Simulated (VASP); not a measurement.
Calculation: PBE GGA, VASP's PBE PAW potentials (set 64) (plane waves; VASP).

The input files of a VASP run:

File POSCAR:
```
In33P32
1.0
 11.9995217336   0.0000000000   0.0000000000
  0.0000000000  11.9995217336   0.0000000000
  0.0000000000   0.0000000000  11.9995217336
In P
33 32
direct
  0.5000000000   0.0000000000   0.0000000000
  0.7500000000   0.2500000000   0.0000000000
  0.7500000000   0.0000000000   0.2500000000
  0.0000000000   0.0000000000   0.0000000000
  0.2500000000   0.2500000000   0.0000000000
  0.5000000000   0.5000000000   0.0000000000
  0.7500000000   0.7500000000   0.0000000000
  0.2500000000   0.0000000000   0.2500000000
  0.4979310000   0.2463320000   0.2536390000
  0.7500000000   0.5000000000   0.2500000000
  0.5000000000   0.0000000000   0.5000000000
  0.7500000000   0.2500000000   0.5000000000
  0.7500000000   0.0000000000   0.7500000000
  0.0000000000   0.5000000000   0.0000000000
  0.2500000000   0.7500000000   0.0000000000
  0.0000000000   0.2500000000   0.2500000000
  0.2473530000   0.5019100000   0.2510010000
  0.5000000000   0.7500000000   0.2500000000
  0.0000000000   0.0000000000   0.5000000000
  0.2533820000   0.2493200000   0.5004440000
  0.4995470000   0.4976530000   0.5032850000
  0.7500000000   0.7500000000   0.5000000000
  0.2500000000   0.0000000000   0.7500000000
  0.5000000000   0.2500000000   0.7500000000
  0.7500000000   0.5000000000   0.7500000000
  0.0000000000   0.7500000000   0.2500000000
  0.0000000000   0.5000000000   0.5000000000
  0.2500000000   0.7500000000   0.5000000000
  0.0000000000   0.2500000000   0.7500000000
  0.2500000000   0.5000000000   0.7500000000
  0.5000000000   0.7500000000   0.7500000000
  0.0000000000   0.7500000000   0.7500000000
  0.3760430000   0.3773610000   0.3753720000
  0.6250000000   0.1250000000   0.1250000000
  0.8750000000   0.3750000000   0.1250000000
  0.8750000000   0.1250000000   0.3750000000
  0.1250000000   0.1250000000   0.1250000000
  0.3740430000   0.3735980000   0.1251130000
  0.6250000000   0.6250000000   0.1250000000
  0.8750000000   0.8750000000   0.1250000000
  0.3713870000   0.1210140000   0.3720400000
  0.6253970000   0.3789800000   0.3783840000
  0.8750000000   0.6250000000   0.3750000000
  0.6250000000   0.1250000000   0.6250000000
  0.8750000000   0.3750000000   0.6250000000
  0.8750000000   0.1250000000   0.8750000000
  0.1250000000   0.6250000000   0.1250000000
  0.3750000000   0.8750000000   0.1250000000
  0.1260020000   0.3730020000   0.3764890000
  0.3759010000   0.6266260000   0.3753440000
  0.6250000000   0.8750000000   0.3750000000
  0.1250000000   0.1250000000   0.6250000000
  0.3760340000   0.3789900000   0.6264110000
  0.6250000000   0.6250000000   0.6250000000
  0.8750000000   0.8750000000   0.6250000000
  0.3750000000   0.1250000000   0.8750000000
  0.6250000000   0.3750000000   0.8750000000
  0.8750000000   0.6250000000   0.8750000000
  0.1250000000   0.8750000000   0.3750000000
  0.1250000000   0.6250000000   0.6250000000
  0.3750000000   0.8750000000   0.6250000000
  0.1250000000   0.3750000000   0.8750000000
  0.3750000000   0.6250000000   0.8750000000
  0.6250000000   0.8750000000   0.8750000000
  0.1250000000   0.8750000000   0.8750000000
```

**KPOINTS**
```
kpoints
0
G
  1 1 1
0 0 0
```

**INCAR**
```
LWAVE=.FALSE.
LMAXMIX=4
GGA=PE
SYSTEM=In33P32
NELECT=257.0
ISPIN=2
PREC=Normal
NUPDOWN=1
ISIF=2
EDIFFG=-0.03   # ionic stop
LREAL=Auto   # projection in real space or not
EDIFF=1E-5   # SCF stop (eV)
LASPH=.TRUE.   # aspherical one-centre terms
IBRION=2
ISMEAR=0   # Gaussian
LORBIT=10
SIGMA=0.05   # width (eV)
ENCUT=400   # plane-wave cut-off (eV)
NELMIN=4
NELM=100   # most electronic steps
LCHARG=.FALSE.
ALGO=Fast
ISYM=0
NSW=60   # most ionic steps
MAGMOM=65*0.0154
```

POTCAR, in this order: In P (PBE.64 set). Program: vasp_gam.

Output

OUTCAR:
```
 ion  position               nearest neighbor table
   1  0.500  0.000  0.000-  34 2.60  48 2.60  56 2.60  64 2.60
   2  0.750  0.250  0.000-  34 2.60  35 2.60  46 2.60  57 2.60
   3  0.750  0.000  0.250-  34 2.60  36 2.60  40 2.60  51 2.60
   4  0.000  0.000  0.000-  37 2.60  40 2.60  46 2.60  65 2.60
   5  0.250  0.250  0.000-  38 2.58  37 2.60  56 2.60  62 2.60
   6  0.500  0.500  0.000-  39 2.60  57 2.60  63 2.60  38 2.62
   7  0.750  0.750  0.000-  39 2.60  40 2.60  58 2.60  64 2.60
   8  0.250  0.000  0.250-  41 2.52  37 2.60  48 2.60  59 2.60
   9  0.498  0.246  0.254-  41 2.57  33 2.60  34 2.61  38 2.63  42 2.67
  10  0.750  0.500  0.250-  42 2.59  39 2.60  35 2.60  43 2.60
  11  0.500  0.000  0.500-  44 2.60  51 2.60  61 2.60  41 2.62
  12  0.750  0.250  0.500-  36 2.60  44 2.60  45 2.60  42 2.60
  13  0.750  0.000  0.750-  44 2.60  46 2.60  55 2.60  64 2.60
  14  0.000  0.500  0.000-  35 2.60  47 2.60  58 2.60  62 2.60
  15  0.250  0.750  0.000-  47 2.60  48 2.60  63 2.60  65 2.60
  16  0.000  0.250  0.250-  35 2.60  36 2.60  37 2.60  49 2.60
  17  0.247  0.502  0.251-  47 2.57  49 2.60  50 2.62  33 2.62  38 2.64
  18  0.500  0.750  0.250-  50 2.58  48 2.60  39 2.60  51 2.60
  19  0.000  0.000  0.500-  36 2.60  52 2.60  55 2.60  59 2.60
  20  0.253  0.249  0.500-  41 2.60  49 2.60  33 2.60  52 2.61  53 2.62
  21  0.500  0.498  0.503-  53 2.53  42 2.56  33 2.58  54 2.60  50 2.64
  22  0.750  0.750  0.500-  43 2.60  51 2.60  54 2.60  55 2.60
  23  0.250  0.000  0.750-  52 2.60  56 2.60  61 2.60  65 2.60
  24  0.500  0.250  0.750-  44 2.60  56 2.60  57 2.60  53 2.61
...
```

File OSZICAR:
```
...
RMM:   8    -0.271126867502E+03    0.37687E-05   -0.28643E-03   652   0.752E-02    0.145E-01
RMM:   9    -0.271126752197E+03    0.11530E-03   -0.91654E-04   648   0.475E-02    0.690E-02
RMM:  10    -0.271126756980E+03   -0.47828E-05   -0.13634E-04   638   0.201E-02    0.507E-02
RMM:  11    -0.271126730309E+03    0.26671E-04   -0.76083E-05   558   0.128E-02    0.816E-03
RMM:  12    -0.271126732039E+03   -0.17297E-05   -0.29962E-05   452   0.840E-03
   5 F= -.27112673E+03 E0= -.27110755E+03  d E =-.436096E+00  mag=     1.0000
       N       E                     dE             d eps       ncg     rms          rms(c)
DAV:   1    -0.271131337168E+03   -0.46069E-02   -0.25222E+00   670   0.252E+00    0.777E-01
RMM:   2    -0.271143789752E+03   -0.12453E-01   -0.14643E-01   648   0.731E-01    0.181E-01
RMM:   3    -0.271146613334E+03   -0.28236E-02   -0.29995E-02   675   0.342E-01    0.186E-01
RMM:   4    -0.271146682092E+03   -0.68758E-04   -0.45676E-03   697   0.143E-01    0.125E-01
RMM:   5    -0.271146624065E+03    0.58027E-04   -0.17120E-03   650   0.753E-02    0.434E-02
RMM:   6    -0.271146621936E+03    0.21288E-05   -0.28935E-04   650   0.369E-02    0.244E-02
RMM:   7    -0.271146615577E+03    0.63584E-05   -0.95118E-05   590   0.179E-02
   6 F= -.27114662E+03 E0= -.27112739E+03  d E =-.455980E+00  mag=     1.0000
       N       E                     dE             d eps       ncg     rms          rms(c)
DAV:   1    -0.271209559506E+03   -0.62938E-01   -0.23493E+00   672   0.262E+00    0.981E-01
RMM:   2    -0.271220584771E+03   -0.11025E-01   -0.15209E-01   648   0.775E-01    0.284E-01
RMM:   3    -0.271223171169E+03   -0.25864E-02   -0.33455E-02   704   0.364E-01    0.192E-01
RMM:   4    -0.271222904814E+03    0.26636E-03   -0.39552E-03   648   0.145E-01    0.899E-02
RMM:   5    -0.271222966811E+03   -0.61997E-04   -0.15021E-03   663   0.791E-02    0.383E-02
RMM:   6    -0.271222974515E+03   -0.77036E-05   -0.31729E-04   694   0.366E-02    0.362E-02
RMM:   7    -0.271222984167E+03   -0.96525E-05   -0.14606E-04   640   0.204E-02    0.123E-02
RMM:   8    -0.271222980308E+03    0.38592E-05   -0.28528E-05   452   0.108E-02
   7 F= -.27122298E+03 E0= -.27120365E+03  d E =-.763647E-01  mag=     1.0000
       N       E                     dE             d eps       ncg     rms          rms(c)
DAV:   1    -0.271225952074E+03   -0.29679E-02   -0.25247E-01   720   0.853E-01    0.325E-01
RMM:   2    -0.271227140358E+03   -0.11883E-02   -0.16477E-02   648   0.255E-01    0.937E-02
RMM:   3    -0.271227419118E+03   -0.27876E-03   -0.36283E-03   701   0.120E-01    0.632E-02
RMM:   4    -0.271227389630E+03    0.29488E-04   -0.44747E-04   648   0.484E-02    0.278E-02
RMM:   5    -0.271227396427E+03   -0.67971E-05   -0.16486E-04   658   0.261E-02    0.120E-02
RMM:   6    -0.271227396727E+03   -0.29971E-06   -0.33816E-05   456   0.120E-02
   8 F= -.27122740E+03 E0= -.27120804E+03  d E =-.807811E-01  mag=     1.0000
       N       E                     dE             d eps       ncg     rms          rms(c)
DAV:   1    -0.271244527183E+03   -0.17131E-01   -0.64242E-01   694   0.140E+00    0.462E-01
RMM:   2    -0.271247844768E+03   -0.33176E-02   -0.44709E-02   648   0.435E-01    0.118E-01
RMM:   3    -0.271248720124E+03   -0.87536E-03   -0.99994E-03   703   0.205E-01    0.105E-01
RMM:   4    -0.271248633347E+03    0.86777E-04   -0.11715E-03   651   0.817E-02    0.550E-02
RMM:   5    -0.271248648483E+03   -0.15136E-04   -0.60775E-04   652   0.481E-02    0.221E-02
RMM:   6    -0.271248642824E+03    0.56589E-05   -0.99419E-05   644   0.218E-02
   9 F= -.27124864E+03 E0= -.27122930E+03  d E =-.212461E-01  mag=     1.0000
       N       E                     dE             d eps       ncg     rms          rms(c)
DAV:   1    -0.271250833969E+03   -0.21855E-02   -0.21382E-01   720   0.809E-01    0.269E-01
RMM:   2    -0.271252001476E+03   -0.11675E-02   -0.15470E-02   648   0.254E-01    0.688E-02
RMM:   3    -0.271252308837E+03   -0.30736E-03   -0.34568E-03   706   0.120E-01    0.638E-02
RMM:   4    -0.271252279051E+03    0.29786E-04   -0.40740E-04   652   0.479E-02    0.344E-02
RMM:   5    -0.271252284281E+03   -0.52296E-05   -0.21806E-04   650   0.285E-02    0.136E-02
RMM:   6    -0.271252281456E+03    0.28244E-05   -0.35086E-05   448   0.131E-02
  10 F= -.27125228E+03 E0= -.27123295E+03  d E =-.248847E-01  mag=     1.0000
       N       E                     dE             d eps       ncg     rms          rms(c)
DAV:   1    -0.271256579903E+03   -0.42956E-02   -0.64011E-01   652   0.135E+00    0.446E-01
RMM:   2    -0.271260467335E+03   -0.38874E-02   -0.44706E-02   648   0.427E-01    0.104E-01
RMM:   3    -0.271261312768E+03   -0.84543E-03   -0.88204E-03   676   0.199E-01    0.892E-02
RMM:   4    -0.271261325848E+03   -0.13080E-04   -0.13123E-03   694   0.841E-02    0.665E-02
RMM:   5    -0.271261292995E+03    0.32853E-04   -0.53514E-04   650   0.445E-02    0.174E-02
RMM:   6    -0.271261289734E+03    0.32613E-05   -0.78446E-05   614   0.213E-02
  11 F= -.27126129E+03 E0= -.27124189E+03  d E =-.900828E-02  mag=     1.0000
       N       E                     dE             d eps       ncg     rms          rms(c)
DAV:   1    -0.271261358460E+03   -0.65465E-04   -0.32764E-02   752   0.305E-01    0.994E-02
RMM:   2    -0.271261569832E+03   -0.21137E-03   -0.24071E-03   648   0.986E-02    0.240E-02
RMM:   3    -0.271261614613E+03   -0.44781E-04   -0.47257E-04   675   0.460E-02    0.243E-02
RMM:   4    -0.271261615493E+03   -0.87965E-06   -0.71242E-05   592   0.196E-02
  12 F= -.27126162E+03 E0= -.27124220E+03  d E =-.933404E-02  mag=     1.0000
       N       E                     dE             d eps       ncg     rms          rms(c)
DAV:   1    -0.271262854595E+03   -0.12400E-02   -0.18481E-01   660   0.734E-01    0.242E-01
RMM:   2    -0.271263932842E+03   -0.10782E-02   -0.12817E-02   648   0.233E-01    0.556E-02
RMM:   3    -0.271264197122E+03   -0.26428E-03   -0.27633E-03   690   0.110E-01    0.552E-02
RMM:   4    -0.271264193027E+03    0.40953E-05   -0.34121E-04   661   0.455E-02    0.411E-02
RMM:   5    -0.271264179633E+03    0.13394E-04   -0.21257E-04   648   0.273E-02    0.119E-02
RMM:   6    -0.271264178302E+03    0.13310E-05   -0.30050E-05   455   0.129E-02
  13 F= -.27126418E+03 E0= -.27124468E+03  d E =-.256281E-02  mag=     1.0000
       N       E                     dE             d eps       ncg     rms          rms(c)
DAV:   1    -0.271264166635E+03    0.12998E-04   -0.14655E-02   736   0.208E-01    0.686E-02
RMM:   2    -0.271264259879E+03   -0.93244E-04   -0.11019E-03   648   0.676E-02    0.162E-02
RMM:   3    -0.271264283190E+03   -0.23311E-04   -0.24017E-04   694   0.321E-02    0.179E-02
RMM:   4    -0.271264282723E+03    0.46678E-06   -0.29198E-05   444   0.132E-02
  14 F= -.27126428E+03 E0= -.27124477E+03  d E =-.266723E-02  mag=     1.0000
       N       E                     dE             d eps       ncg     rms          rms(c)
DAV:   1    -0.271264703641E+03   -0.42045E-03   -0.70376E-02   648   0.463E-01    0.161E-01
RMM:   2    -0.271265096586E+03   -0.39294E-03   -0.52418E-03   648   0.148E-01    0.418E-02
RMM:   3    -0.271265205388E+03   -0.10880E-03   -0.12579E-03   721   0.707E-02    0.380E-02
RMM:   4    -0.271265192358E+03    0.13030E-04   -0.12509E-04   647   0.271E-02    0.224E-02
RMM:   5    -0.271265191286E+03    0.10722E-05   -0.95511E-05   638   0.177E-02
  15 F= -.27126519E+03 E0= -.27124571E+03  d E =-.908562E-03  mag=     1.0000
       N       E                     dE             d eps       ncg     rms          rms(c)
DAV:   1    -0.271265193003E+03   -0.64539E-06   -0.10343E-04   688   0.182E-02    0.915E-03
RMM:   2    -0.271265191462E+03    0.15410E-05   -0.69800E-06   375   0.509E-03    0.405E-03
RMM:   3    -0.271265191287E+03    0.17557E-06   -0.25135E-06   287   0.248E-03    0.192E-03
RMM:   4    -0.271265191332E+03   -0.45386E-07   -0.62611E-07   176   0.172E-03
  16 F= -.27126519E+03 E0= -.27124571E+03  d E =-.908609E-03  mag=     1.0000
```

File OUTCAR:
```
------------------------ aborting loop because EDIFF is reached ----------------------------------------
  FORCE on cell =-STRESS in cart. coord.  units (eV):
  Direction    XX          YY          ZZ          XY          YZ          ZX
  --------------------------------------------------------------------------------------
  Total       -3.8656904     -3.9085823     -3.8998727     -0.1112327      0.0272479      0.2116163
  in kB       -3.5846424     -3.6244159     -3.6163396     -0.1031457      0.0252669      0.1962311
  external PRESSURE =      -3.6084660 kB  Pullay stress =       0.0000000 kB
  volume of cell :     1727.79
      direct lattice vectors                 reciprocal lattice vectors
    11.999521734  0.000000000  0.000000000     0.083336655  0.000000000  0.000000000
     0.000000000 11.999521734  0.000000000     0.000000000  0.083336655  0.000000000
     0.000000000  0.000000000 11.999521734     0.000000000  0.000000000  0.083336655
  FREE ENERGIE OF THE ION-ELECTRON SYSTEM (eV)
  ---------------------------------------------------
  free  energy   TOTEN  =      -271.2651913321 eV

  energy  without entropy=     -271.2262322362  energy(sigma->0) =     -271.24571178

 total charge

# of ion       s       p       d       tot
------------------------------------------
    1        1.165   1.372   0.218   2.756
    2        1.166   1.373   0.219   2.757
    3        1.165   1.372   0.218   2.756
    4        1.171   1.361   0.216   2.748
    5        1.171   1.343   0.212   2.727
    6        1.172   1.345   0.213   2.729
    7        1.171   1.361   0.216   2.748
    8        1.171   1.344   0.212   2.727
    9        1.172   1.303   0.215   2.690
   10        1.171   1.344   0.212   2.728
   11        1.171   1.344   0.212   2.728
   12        1.171   1.343   0.212   2.727
   13        1.171   1.361   0.216   2.748
   14        1.166   1.374   0.219   2.760
   15        1.166   1.373   0.219   2.758
   16        1.171   1.344   0.212   2.728
   17        1.174   1.300   0.215   2.688
   18        1.171   1.343   0.212   2.726
   19        1.165   1.371   0.218   2.755
   20        1.171   1.306   0.215   2.692
   21        1.173   1.301   0.215   2.689
   22        1.166   1.374   0.219   2.759
   23        1.165   1.371   0.218   2.754
   24        1.171   1.344   0.212   2.727
   25        1.166   1.374   0.219   2.759
   26        1.166   1.374   0.219   2.759
   27        1.171   1.344   0.212   2.728
   28        1.171   1.343   0.212   2.726
   29        1.165   1.371   0.218   2.754
   30        1.171   1.343   0.212   2.726
   31        1.166   1.374   0.219   2.758
   32        1.171   1.360   0.215   2.747
   33        1.394   1.005   0.212   2.610
   34        1.032   1.470   0.000   2.501
   35        1.036   1.465   0.000   2.501
   36        1.036   1.464   0.000   2.500
   37        1.031   1.469   0.000   2.500
   38        1.047   1.435   0.000   2.481
   39        1.031   1.470   0.000   2.501
   40        1.030   1.474   0.000   2.504
   41        1.046   1.437   0.000   2.482
   42        1.046   1.436   0.000   2.482
   43        1.036   1.465   0.000   2.501
   44        1.031   1.469   0.000   2.500
   45        1.036   1.464   0.000   2.500
   46        1.030   1.473   0.000   2.503
   47        1.032   1.471   0.000   2.503
   48        1.036   1.464   0.000   2.500
   49        1.046   1.436   0.000   2.482
   50        1.046   1.435   0.000   2.481
   51        1.036   1.464   0.000   2.500
   52        1.031   1.469   0.000   2.500
   53        1.046   1.436   0.000   2.482
   54        1.032   1.470   0.000   2.502
   55        1.030   1.474   0.000   2.504
   56        1.036   1.464   0.000   2.500
   57        1.036   1.465   0.000   2.500
   58        1.030   1.474   0.000   2.504
   59        1.036   1.464   0.000   2.500
   60        1.031   1.469   0.000   2.500
   61        1.036   1.464   0.000   2.500
   62        1.036   1.464   0.000   2.500
   63        1.036   1.465   0.000   2.501
   64        1.030   1.474   0.000   2.504
   65        1.030   1.473   0.000   2.503
--------------------------------------------------
tot         71.948  91.043   7.104 170.095

 magnetization (x)

# of ion       s       p       d       tot
------------------------------------------
    1       -0.001   0.002   0.004   0.004
    2       -0.001   0.001   0.004   0.004
    3       -0.001   0.002   0.004   0.004
    4       -0.001   0.002   0.004   0.005
    5       -0.001   0.002   0.004   0.005
    6       -0.001   0.002   0.004   0.005
    7       -0.001   0.002   0.004   0.005
    8       -0.001   0.002   0.004   0.005
    9       -0.001   0.001   0.003   0.003
   10       -0.001   0.002   0.004   0.005
   11       -0.001   0.002   0.004   0.005
   12       -0.001   0.002   0.004   0.004
   13       -0.001   0.002   0.004   0.005
   14       -0.001   0.002   0.004   0.005
   15       -0.001   0.002   0.004   0.004
   16       -0.001   0.002   0.004   0.005
...
```
(Selected blocks of OUTCAR.)

### CONTCAR
```
In33P32
   1.00000000000000
    11.9995217336000000    0.0000000000000000    0.0000000000000000
     0.0000000000000000   11.9995217336000000    0.0000000000000000
     0.0000000000000000    0.0000000000000000   11.9995217336000000
  In              P
    33    32
Direct
     0.4972202310804217    0.9964645243819124    0.9966199655613219
     0.7538957602529398    0.2527019526511224    0.9966897996338228
     0.7535940950545912    0.9963913879986612    0.2527510670795892
     0.9997278660642326    0.0002434747534215    0.9999726999974177
     0.2493159808100344    0.2492708543040048    0.0007354899487195
     0.5004485294967054    0.5003608051044171    0.0007683105058807
     0.7499054329481293    0.7499805520211617    0.9999220202139431
     0.2488846738547667    0.9993064369111240    0.2492857989769208
     0.5138418002568754    0.2349274976763368    0.2371472374576358
     0.7494725913466657    0.5003973306342759    0.2496198870122312
     0.5006505583441522    0.9994103792957820    0.5006227833662978
     0.7497527264276272    0.2493914480428969    0.5010279811393422
     0.7495480450658468    0.0002036689049035    0.7497301118155770
     0.9959160242830412    0.4972350392589697    0.9966769006866079
     0.2527099581114294    0.7537076000629657    0.9961267286318541
     0.0004133532950216    0.2492363324371077    0.2496036789517066
     0.2343901056144101    0.5147906132306124    0.2356187174794511
     0.5007522035706610    0.7492654530571849    0.2493952396538397
     0.9965273996999919    0.9968139804769975    0.4973500338968860
     0.2377897173349037    0.2361803692827530    0.5138078044049273
     0.5146134697718930    0.5143151198748472    0.5155291964008299
     0.7540494019314707    0.7535247031760490    0.4973023818527319
     0.2526582332512304    0.9966631918313194    0.7536770089778175
     0.5008652284108270    0.2494051847225718    0.7503096764249235
     0.7534838618288089    0.4972572334242277    0.7540356241202475
     0.9957745177959083    0.7534482393139731    0.2527910422143874
     0.0003089157593828    0.5003743871302526    0.5008370281377216
     0.2492334720669781    0.7497576535547247    0.5010352157183459
     0.9967089199957496    0.2526599567529491    0.7537031790959193
     0.2490431553111358    0.5006786525795145    0.7503217005968759
     0.4972837058161955    0.7534645490976258    0.7541976402223194
     0.9998027275959697    0.7502990672106845    0.7499195656946641
     0.3754603500361898    0.3771442063401652    0.3742246035376292
     0.6345002388151720    0.1155746478921271    0.1156535239467467
     0.8749878825633741    0.3748909827191277    0.1264650245950017
     0.8748643661712525    0.1261514975722495    0.3750857715847052
     0.1245092910144596    0.1243810738368313    0.1248034368890954
     0.3746101472435679    0.3750466233422564    0.1274535904053106
     0.6254970646322682    0.6251477842315530    0.1245655191970041
     0.8748240774511289    0.8750760374401750    0.1239670298325885
     0.3748183602720938    0.1256258062737394    0.3749614458061022
     0.6230963634226215    0.3750547725840780    0.3756543484322312
     0.8749278009386211    0.6235684518484808    0.3751843989607239
     0.6249001889693446    0.1245282008897836    0.6252809945339911
     0.8749533256915782    0.3750596468161179    0.6243278966487334
     0.8748985767823503    0.1239953638648348    0.8748365314070163
     0.1146674766986950    0.6353000527445538    0.1148314363538720
     0.3750805979225323    0.8745654101177790    0.1260618950091499
     0.1268924899607608    0.3751135236520000    0.3750942090977398
     0.3749193131606577    0.6230189459578305    0.3752492160043735
     0.6242011167100668    0.8744966326191118    0.3749987167836324
     0.1160776173595970    0.1160779270434452    0.6340895493731266
     0.3754769510815155    0.3755069355086931    0.6239708015729047
     0.6352360586311504    0.6352689295734602    0.6353073306641471
     0.8750396673793674    0.8753878806354023    0.6259542238787800
     0.3749205570849644    0.1261069172808942    0.8752878435331997
     0.6241006521750904    0.3750513347505491    0.8755867490722772
     0.8750273120634807    0.6260392688132467    0.8750480040506530
     0.1256327606500047    0.8744796685520995    0.3751774740814914
     0.1244725969635752    0.6253044706077993    0.6256033093998007
     0.3750299310355262    0.8746178625351907    0.6244000723793516
     0.1258546262582455    0.3749723971433896    0.8756428928257596
     0.3750861461596691    0.6236848552407606    0.8754103025851098
     0.6259801749079611    0.8752051814802220    0.8752416050894970
     0.1238932573451180    0.8752150709367110    0.8749707365974886
```

The cell is charged, with a uniform compensating background. The supercell is sampled at Γ alone, which is coarse: total energies, pressure and levels can be off, energies of defects by several tenths of an eV.

The cell is a supercell with a defect, built from InP (zinc blende): In_i, charge +2. This is the charge of the whole cell: the unpaired spin is spread over the p states of all the P atoms, with almost none on the interstitial, so the last electron was taken from the valence band (a delocalised hole) and not from a level localised at the defect.
